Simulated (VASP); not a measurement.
# Dy2Be3O (P-6m2) in VASP: notebook, part 2 of 4

VASP 6.6.1. The steps go on from the part before.

### 3 Single point, PBE

This run uses another cell than the first one, of 20.58 Å³/atom.

Input file INCAR:

```
  PREC = Accurate
  ENCUT = 600
  EDIFF = 1E-6
  ISMEAR = 0
  SIGMA = 0.1
  LREAL = F
  LASPH = T
  NELM = 200
  ALGO = Normal
  ISIF = 2
  LWAVE = F
  LCHARG = F
  GGA = PE
  NBANDS = 24
  GGA_COMPAT = F
  LMAXMIX = 6
```

Input file KPOINTS:

```
Automatic mesh
0
Gamma
  6 6 4
```

Input file POSCAR:

```
Dy2Be3O
1.0
    5.3091760683     -0.0000000031      0.0000000000
   -2.6545880314      4.5978813498      0.0000000000
    0.0000000000      0.0000000000      5.0590002107
Dy Be O
2 3 1
Direct
    0.6666666667      0.3333333333      0.0000000000
    0.0000000000      0.0000000000      0.0000000000
    0.3333333333      0.6666666667      0.2101274276
    0.3333333333      0.6666666667      0.7898725724
    0.0000000000      0.0000000000      0.5000000000
    0.3333333333      0.6666666667      0.5000000000
```

Potentials or basis: VASP PAW PBE potentials, release 64 (Dy_3, Be, O), 4f in core.

Launch:

```
cat potpaw_PBE.64/Dy_3/POTCAR potpaw_PBE.64/Be/POTCAR potpaw_PBE.64/O/POTCAR > POTCAR
mpirun -np 1 vasp_std > vasp.out
```

OUTCAR:

```text
PREC = Accurate
   ENCUT = 600
   EDIFF = 1E-6
   ISMEAR = 0
   LREAL = F
   LASPH = T
   NELM = 200
   ISIF = 2
   GGA = PE

 ion  position               nearest neighbor table
   1  0.667  0.333  0.000-   2 3.07   2 3.07   2 3.07
   2  0.000  0.000  0.000-   5 2.53   5 2.53   1 3.07   1 3.07   1 3.07
   3  0.333  0.667  0.210-   6 1.47   4 2.13
   4  0.333  0.667  0.790-   6 1.47   3 2.13
   5  0.000  0.000  0.500-   2 2.53   2 2.53
   6  0.333  0.667  0.500-   3 1.47   4 1.47

  LATTYP: Found a hexagonal cell.
 ALAT       =     5.3091760683
 C/A-ratio  =     0.9528785909

  Lattice vectors:

 A1 = (   5.3091760683,  -0.0000000031,   0.0000000000)
 A2 = (  -2.6545880314,   4.5978813498,   0.0000000000)
 A3 = (   0.0000000000,   0.0000000000,   5.0590002107)

Analysis of symmetry for initial positions (statically):
=====================================================================
 Subroutine PRICEL returns:
 Original cell was already a primitive cell.

 Routine SETGRP: Setting up the symmetry group for a
 hexagonal supercell.

 Subroutine GETGRP returns: Found 12 space group operations
 (whereof 12 operations were pure point group operations)
 out of a pool of 24 trial point group operations.

The static configuration has the point symmetry D_3h.

Analysis of symmetry for dynamics (positions and initial velocities):
=====================================================================
 Subroutine PRICEL returns:
 Original cell was already a primitive cell.

 Routine SETGRP: Setting up the symmetry group for a
 hexagonal supercell.

 Subroutine GETGRP returns: Found 12 space group operations
 (whereof 12 operations were pure point group operations)
 out of a pool of 24 trial point group operations.

The dynamic configuration has the point symmetry D_3h.

 Subroutine INISYM returns: Found 12 space group operations
 (whereof 12 operations are pure point group operations),
 and found     1 'primitive' translations

----------------------------------------------------------------------------------------

                                     Primitive cell

  volume of cell :     123.4951

  direct lattice vectors                    reciprocal lattice vectors
     5.309176068 -0.000000003  0.000000000     0.188353143  0.108745738  0.000000000
    -2.654588031  4.597881350  0.000000000     0.000000000  0.217491476  0.000000000
     0.000000000  0.000000000  5.059000211     0.000000000  0.000000000  0.197667515

  length of vectors
     5.309176068  5.309176068  5.059000211     0.217491476  0.217491476  0.197667515

  position of ions in fractional coordinates (direct lattice)
     0.666666667  0.333333333  0.000000000
     0.000000000  0.000000000  0.000000000
     0.333333333  0.666666667  0.210127428
     0.333333333  0.666666667  0.789872572
     0.000000000  0.000000000  0.500000000
     0.333333333  0.666666667  0.500000000

  ion indices of the primitive-cell ions
   primitive index   ion index
                 1           1
                 2           2
                 3           3
                 4           4
[... 25 lines left out ...]
 ===========================================

 Found     21 irreducible k-points:

 Following reciprocal coordinates:
            Coordinates               Weight
  0.000000  0.000000  0.000000      1.000000
  0.166667 -0.000000  0.000000      6.000000
  0.333333 -0.000000  0.000000      6.000000
  0.500000 -0.000000  0.000000      3.000000
  0.166667  0.166667  0.000000      6.000000
  0.333333  0.166667  0.000000     12.000000
[... 13 lines left out ...]
  0.333333  0.166667  0.500000     12.000000
  0.333333  0.333333  0.500000      2.000000
   k-points           NKPTS =     21   k-points in BZ     NKDIM =     21   number of bands    NBANDS=     24
   number of dos      NEDOS =    301   number of ions     NIONS =      6
   total plane-waves  NPLWV =  70560
   dimension x,y,z NGX =    42 NGY =   42 NGZ =   40
   dimension x,y,z NGXF=    84 NGYF=   84 NGZF=   80
   ions per type =               2   3   1
   NGX,Y,Z   is equivalent  to a cutoff of  13.15, 13.15, 13.14 a.u.
   NGXF,Y,Z  is equivalent  to a cutoff of  26.30, 26.30, 26.29 a.u.
 SYSTEM =  unknown system
   PREC   = accura    normal or accurate (medium, high low for compatibility)
   ISTART =      0    job   : 0-new  1-cont  2-samecut
   ICHARG =      2    charge: 1-file 2-atom 10-const
   ISPIN  =      1    spin polarized calculation?
   LNONCOLLINEAR =      F non collinear calculations
   LSORBIT =      F    spin-orbit coupling
   LASPH  =      T    aspherical Exc in radial PAW
   ENCUT  =  600.0 eV  44.10 Ry    6.64 a.u.  10.60 10.60 10.10*2*pi/ulx,y,z
   NELM   =    200;   NELMIN=  2; NELMDL= -5     # of ELM steps
   EDIFF  = 0.1E-05   stopping-criterion for ELM
   LREAL  =      F    real-space projection
   EDIFFG = 0.1E-04   stopping-criterion for IOM
   NSW    =      0    number of steps for IOM
   IBRION =     -1    ionic relax: 0-MD 1-quasi-New 2-CG
   NFREE  =      0    steps in history (QN), initial steepest desc. (CG)
   ISIF   =      2    stress and relaxation
   ISYM   =      2    0-nonsym 1-usesym 2-fastsym
   POTIM  = 0.5000    time-step for ionic-motion
   TEBEG  =    0.0;   TEEND  =   0.0 temperature during run
   PSTRESS=    0.0 pullay stress
   NELECT =      30.0000    total number of electrons
   NUPDOWN=      -1.0000    fix difference up-down
   EMIN   =  10.00;   EMAX   =-10.00  energy-range for DOS
   EFERMI =   0.00;   METHOD = LEGACY
   ISMEAR =     0;   SIGMA  =   0.10  broadening in eV -4-tet -1-fermi 0-gaus
   EFERMI_NEDOS =   21; number of points for ismear=-14 and -15
   IALGO  =     38    algorithm
   IMIX   =      4    mixing-type and parameters
     AMIX     =   0.40;   BMIX     =  1.00
     AMIX_MAG =   1.60;   BMIX_MAG =  1.00
  volume/ion in A,a.u.               =      20.58       138.90
  Fermi-wavevector in a.u.,A,eV,Ry     =   1.021485  1.930327 14.196753  1.043432
  Thomas-Fermi vector in A             =   2.155112
   LORBIT       =      0    0 simple, 1 ext, 2 COOP (PROOUT), +10 PAW based schemes
   GGA     = PE    functional components
   LHFCALC =     F    Hartree Fock is set to
   AEXX    =    0.0000 exact exchange contribution
   IVDW    =     0    specifies the selected vdW correction
   LEPSILON=     F    determine dielectric tensor
   LRPA    =     F    only Hartree local field effects (RPA)
 non-spin polarized calculation
 Gauss-broadening in eV      SIGMA  =   0.10
  energy-cutoff  :      600.00
  volume of cell :      123.50
 maximum number of plane-waves:      4172
   NGX = 21   NGY = 21   NGZ = 21

 number of electron      30.0000006 magnetization

 Free energy of the ion-electron system (eV)
  ---------------------------------------------------
  ext. energy  EPLUGINS =         0.00000000
  ---------------------------------------------------
  free energy    TOTEN  =       -23.59871448 eV

  energy without entropy =      -23.56003423  energy(sigma->0) =      -23.57937435

 E-fermi :   2.2654     XC(G=0):  -8.9633

 val. band max:        2.2491564345   @ k =   0.1667  -0.0000   0.2500
 cond. band min:       2.2686101696   @ k =   0.1667   0.1667   0.0000
 fundamental gap:      0.0194537351
 Fermi energy:         2.2654109135

 k-point     1 :       0.0000    0.0000    0.0000
  band No.  band energies     occupation
      1     -21.8249      2.00000
      2     -21.8249      2.00000
      3     -21.7717      2.00000
      4     -20.6092      2.00000
      5     -20.5881      2.00000
      6     -20.5881      2.00000
[... 556 lines left out ...]
     23       6.2196      0.00000
     24       6.5490      0.00000

------------------------ aborting loop because EDIFF is reached ----------------------------------------

  FORCE on cell =-STRESS in cart. coord.  units (eV):
  Direction    XX          YY          ZZ          XY          YZ          ZX
  --------------------------------------------------------------------------------------
  -------------------------------------------------------------------------------------
  Total        0.2847564      0.2847564      0.1376440      0.0000000      0.0000000     -0.0000000
  in kB        3.6943202      3.6943202      1.7857401      0.0000000      0.0000000     -0.0000000
  external PRESSURE =       3.0581268 kB  Pullay stress =       0.0000000 kB

 VOLUME and BASIS-vectors are now :
 -----------------------------------------------------------------------------
  energy-cutoff  :      600.00
  volume of cell :      123.50
      direct lattice vectors                 reciprocal lattice vectors
     5.309176068 -0.000000003  0.000000000     0.188353143  0.108745738  0.000000000
    -2.654588031  4.597881350  0.000000000     0.000000000  0.217491476  0.000000000
     0.000000000  0.000000000  5.059000211     0.000000000  0.000000000  0.197667515

 POSITION                                       TOTAL-FORCE (eV/Angst)
 -----------------------------------------------------------------------------------
      2.65459      1.53263      0.00000        -0.000000      0.000000      0.000000
      0.00000      0.00000      0.00000         0.000000     -0.000000      0.000000
      0.00000      3.06525      1.06303        -0.000000      0.000000      0.023668
      0.00000      3.06525      3.99597        -0.000000      0.000000     -0.023668
      0.00000      0.00000      2.52950         0.000000      0.000000      0.000000
      0.00000      3.06525      2.52950        -0.000000     -0.000000      0.000000
 -----------------------------------------------------------------------------------
    total drift:                                0.000000     -0.000000      0.000000

  FREE ENERGIE OF THE ION-ELECTRON SYSTEM (eV)
  ---------------------------------------------------
  free  energy   TOTEN  =       -23.5987144752 eV

  energy  without entropy=      -23.5600342275  energy(sigma->0) =      -23.57937435
```

Wall time 31 s (1 thread of Intel Xeon 6975P-C (Granite Rapids), shared host); peak memory 0.29 GiB.

Results:

* Free energy: -23.5987 eV
* Pressure: 0.3 GPa
* Largest force: 0.024 eV/Å
* Band gap on the k mesh: zero (bands 15 and 16 overlap by 1.27 eV)

Forces in eV/Å, atoms in the order of the input:
```
Dy   0.000  0.000  0.000
Dy   0.000  0.000  0.000
Be   0.000  0.000  0.024
Be   0.000  0.000 -0.024
Be   0.000  0.000  0.000
O    0.000  0.000  0.000
```

Stress tensor (GPa, compression positive):
```
0.37 0.00 0.00
0.00 0.37 0.00
0.00 0.00 0.18
```

Levels at points of the mesh, in eV from the Fermi level:
| k point | band 13 | band 14 | band 15 | band 16 | band 17 | band 18 |
| --- | --- | --- | --- | --- | --- | --- |
| (0.00, 0.00, 0.00) | 0.04 | 0.04 | 0.94 | 0.94 | 1.31 | 1.31 |
| (0.50, 0.00, 0.00) | -1.14 | -0.11 | 0.10 | 0.12 | 0.44 | 0.92 |
| (0.00, 0.00, 0.50) | -0.76 | -0.76 | -0.59 | -0.24 | -0.24 | 1.97 |
| (0.50, 0.00, 0.50) | -1.48 | -0.52 | -0.39 | -0.33 | -0.15 | 0.35 |

Caveat: spin-orbit coupling is left out, which moves the levels of the heavy elements; the 4f electrons are frozen in the core, so they carry no moment and show no levels; the run has no spin polarisation.

(Part 2 of 4 ends here.)
